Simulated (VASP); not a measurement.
# Li3Zn (Pm-3m) in VASP: a series of runs, part 2 of 2

VASP 6.6.1. The steps go on from the part before.

### 3 Single point, PBEsol+D3(BJ)

This run uses another cell than the first one, of 11.71 Å³/atom, 1.136 times its volume.

Input file INCAR:

```
PREC = Accurate ; ENCUT = 520
EDIFF = 1E-7 ; ISMEAR = 1
SIGMA = 0.05 ; LREAL = F
LASPH = T ; NELM = 80
ALGO = Normal ; ISIF = 2
LWAVE = F ; LCHARG = F
GGA = PS ; IVDW = 12
NBANDS = 18
```

Input file KPOINTS:

```
regular mesh
0
Gamma
  11 11 11
```

Input file POSCAR:

```
Li3Zn
1.0
    3.6046235962      0.0000000000      0.0000000000
    0.0000000000      3.6046235962      0.0000000000
    0.0000000000      0.0000000000      3.6046235962
Zn Li
1 3
Direct
    0.0000000000      0.0000000000      0.0000000000
    0.0000000000      0.5000000000      0.5000000000
    0.5000000000      0.0000000000      0.5000000000
    0.5000000000      0.5000000000      0.0000000000
```

Potentials or basis: VASP PAW PBE potentials, release 64 (Zn, Li_sv).

The run is started by

```sh
cat potpaw_PBE.64/Zn/POTCAR potpaw_PBE.64/Li_sv/POTCAR > POTCAR
mpirun -np 1 vasp_std > vasp.out
```

OUTCAR:

```text
PREC = Accurate
   ENCUT = 520
   EDIFF = 1E-7
   ISMEAR = 1
   LREAL = F
   LASPH = T
   NELM = 80
   ISIF = 2
   GGA = PS
   IVDW = 12
 IVDW          = 12

 ion  position               nearest neighbor table
   1  0.000  0.000  0.000-   2 2.55   3 2.55   4 2.55   2 2.55   3 2.55   2 2.55   4 2.55   2 2.55
                             3 2.55   4 2.55   3 2.55   4 2.55
   2  0.000  0.500  0.500-   1 2.55   3 2.55   4 2.55   1 2.55   4 2.55   1 2.55   3 2.55   1 2.55
                             3 2.55   4 2.55   4 2.55   3 2.55
   3  0.500  0.000  0.500-   1 2.55   2 2.55   4 2.55   1 2.55   4 2.55   2 2.55   4 2.55   4 2.55
                             1 2.55   2 2.55   1 2.55   2 2.55
   4  0.500  0.500  0.000-   1 2.55   2 2.55   3 2.55   2 2.55   3 2.55   1 2.55   3 2.55   3 2.55
                             1 2.55   2 2.55   2 2.55   1 2.55

  LATTYP: Found a simple cubic cell.
 ALAT       =     3.6046235962

  Lattice vectors:

 A1 = (   3.6046235962,   0.0000000000,   0.0000000000)
 A2 = (   0.0000000000,   3.6046235962,   0.0000000000)
 A3 = (   0.0000000000,   0.0000000000,   3.6046235962)

Analysis of symmetry for initial positions (statically):
[... 182 lines left out ...]
 cond. band min:       2.8153649476   @ k =   0.3636   0.2727   0.1818
 fundamental gap:      0.0347940543
 Fermi energy:         2.8092227571

 k-point     1 :       0.0000    0.0000    0.0000
  band No.  band energies     occupation
      1     -42.1722      2.00000
      2     -42.0294      2.00000
      3     -42.0294      2.00000
      4      -4.5592      2.00000
      5      -4.5592      2.00000
      6      -4.3954      2.00000
[... 481 lines left out ...]
      5      -4.4909      2.00000
      6      -4.4585      2.00000
[... 10 lines left out ...]
     17      12.9268      0.00000
     18      13.8070      0.00000

 [... further k-points ...]

------------------------ aborting loop because EDIFF is reached ----------------------------------------

 Edisp (eV)   -1.20557

 E8    (eV) :    -0.7748

  FORCE on cell =-STRESS in cart. coord.  units (eV):
  Direction    XX          YY          ZZ          XY          YZ          ZX
  --------------------------------------------------------------------------------------
  -------------------------------------------------------------------------------------
  Total       2.94199     2.94199     2.94199     0.00000     0.00000    -0.00000
  in kB     100.64019   100.64019   100.64019     0.00000     0.00000    -0.00000
  external pressure =      100.64 kB  Pullay stress =        0.00 kB

 VOLUME and BASIS-vectors are now :
 -----------------------------------------------------------------------------
  energy-cutoff  :      520.00
  volume of cell :       46.84
      direct lattice vectors                 reciprocal lattice vectors
     3.604623596  0.000000000  0.000000000     0.277421476  0.000000000  0.000000000
     0.000000000  3.604623596  0.000000000     0.000000000  0.277421476  0.000000000
     0.000000000  0.000000000  3.604623596     0.000000000  0.000000000  0.277421476

 POSITION                                       TOTAL-FORCE (eV/Angst)
 -----------------------------------------------------------------------------------
      0.00000      0.00000      0.00000         0.000000      0.000000      0.000000
      0.00000      1.80231      1.80231         0.000000      0.000000      0.000000
      1.80231      0.00000      1.80231         0.000000      0.000000      0.000000
      1.80231      1.80231      0.00000         0.000000      0.000000      0.000000
 -----------------------------------------------------------------------------------
    total drift:                               -0.000000      0.000000      0.000000

  FREE ENERGIE OF THE ION-ELECTRON SYSTEM (eV)
  ---------------------------------------------------
  free  energy   TOTEN  =        -8.3215231679 eV

  energy  without entropy=       -8.3213860178  energy(sigma->0) =       -8.32147745
```

OSZICAR:

```text
N       E                     dE             d eps       ncg     rms          rms(c)
DAV:   1     0.104684906067E+03    0.10468E+03   -0.10162E+04  2024   0.141E+03
DAV:   2     0.668991024410E+01   -0.97995E+02   -0.94918E+02  2082   0.298E+02
DAV:   3    -0.739329587971E+01   -0.14083E+02   -0.13930E+02  3778   0.700E+01
DAV:   4    -0.765087925948E+01   -0.25758E+00   -0.25678E+00  2432   0.127E+01
DAV:   5    -0.765731307600E+01   -0.64338E-02   -0.64292E-02  3082   0.157E+00    0.427E+00
DAV:   6    -0.717559485525E+01    0.48172E+00   -0.27690E+00  2278   0.314E+01    0.226E+00
DAV:   7    -0.712303580810E+01    0.52559E-01   -0.27793E-01  2610   0.699E+00    0.592E-01
DAV:   8    -0.711674036140E+01    0.62954E-02   -0.15883E-02  2360   0.124E+00    0.216E-01
DAV:   9    -0.711595003474E+01    0.79033E-03   -0.37472E-03  2872   0.673E-01    0.544E-02
DAV:  10    -0.711594735075E+01    0.26840E-05   -0.21688E-04  2360   0.110E-01    0.166E-02
DAV:  11    -0.711595001335E+01   -0.26626E-05   -0.24778E-05  2968   0.624E-02    0.850E-03
DAV:  12    -0.711595009289E+01   -0.79541E-07   -0.34672E-06  2628   0.232E-02    0.616E-04
DAV:  13    -0.711595010372E+01   -0.10832E-07   -0.17029E-07  2446   0.363E-03
   1 F= -.83215232E+01 E0= -.83214775E+01  d E =-.137150E-03
```

Wall time 22 s (1 thread of Intel Xeon Platinum 8488C (Sapphire Rapids), shared host); peak memory 0.19 GiB.

Results:

```
Free energy                : -8.3215 eV
Band gap on the k mesh     : none (metal or under the smearing width)
Dispersion energy per atom : -0.301 eV
```

Caveat: the cutoff is under 1.25 times the usual one of these potentials, so pressure, stress and relaxed cells hold a basis-set (Pulay) error; the PAW data sets were made with another functional, which shifts forces and pressure a little; pairwise dispersion overbinds metals, which lowers pressure and volume.

### 4 Single point, PBEsol+D3(BJ)

This run uses another cell than the first one, of 12.84 Å³/atom, 1.246 times its volume.

Input file INCAR:

```
SYSTEM = Li3Zn
PREC     = Accurate       ! precision mode
ENCUT    = 520            ! plane-wave cutoff, eV
EDIFF    = 1E-7           ! SCF threshold, eV
ISMEAR   = 1              ! smearing method
SIGMA    = 0.05           ! smearing width, eV
LREAL    = .FALSE.        ! projectors in reciprocal space
LASPH    = .TRUE.         ! aspherical terms in the spheres
NELM     = 60             ! most SCF steps
ALGO     = Normal         ! electronic algorithm
ISIF     = 2              ! what is computed and relaxed
LWAVE    = .FALSE.        ! write WAVECAR
LCHARG   = .FALSE.        ! write CHGCAR
GGA      = PS             ! functional
IVDW     = 12             ! dispersion correction
NBANDS   = 18             ! bands
```

Input file KPOINTS:

```
regular mesh
0
G
  11 11 11
  0 0 0
```

Input file POSCAR:

```
Li3Zn
1.0
    3.7167378589      0.0000000000      0.0000000000
    0.0000000000      3.7167378589      0.0000000000
    0.0000000000      0.0000000000      3.7167378589
Zn Li
1 3
Direct
    0.0000000000      0.0000000000      0.0000000000
    0.0000000000      0.5000000000      0.5000000000
    0.5000000000      0.0000000000      0.5000000000
    0.5000000000      0.5000000000      0.0000000000
```

The run is started by

```sh
cat potpaw_PBE.64/Zn/POTCAR potpaw_PBE.64/Li_sv/POTCAR > POTCAR
mpirun -np 1 vasp_std > vasp.out
```

Run time: 27 s. Hardware: 1 thread of Intel Xeon Platinum 8488C (Sapphire Rapids), shared host; peak memory 0.19 GiB.

Results (log left out):

```yaml
Free_energy: -8.5350 eV
Band_gap_on_the_k_mesh: none (metal or under the smearing width)
Dispersion_energy_per_atom: -0.275 eV
```

Levels at points of the mesh, in eV from the Fermi level:
```csv
k point,band 7,band 8,band 9,band 10,band 11,band 12,band 13,band 14
"(0.00, 0.00, 0.00)",-7.10,-7.10,-6.41,1.31,1.31,1.31,4.47,6.84
```

Caveat: the cutoff is under 1.25 times the usual one of these potentials, so pressure, stress and relaxed cells hold a basis-set (Pulay) error; the PAW data sets were made with another functional, which shifts forces and pressure a little; pairwise dispersion overbinds metals, which lowers pressure and volume.

### 5 Overview

```tsv
cell	gap on the mesh (eV)
Pm-3m, 10.3 Å³/atom	none
Pm-3m, 11.71 Å³/atom	none
Pm-3m, 12.84 Å³/atom	none
```

Alike in all rows: task single point; level PBEsol+D3(BJ); potentials or basis VASP PAW PBE potentials, release 64 (Zn, Li_sv); no spin polarisation; k mesh 11 × 11 × 11; cutoff (eV) 520; smearing methfessel-paxton 0.05 eV.

Every run on the cell as given and a fine mesh finds a metal.

Caveats: the cutoff is under 1.25 times the usual one of these potentials, so pressure, stress and relaxed cells hold a basis-set (Pulay) error; the PAW data sets were made with another functional, which shifts forces and pressure a little; pairwise dispersion overbinds metals, which lowers pressure and volume.

Total energies depend on the potentials used, so only differences within one code and one set of settings carry meaning.
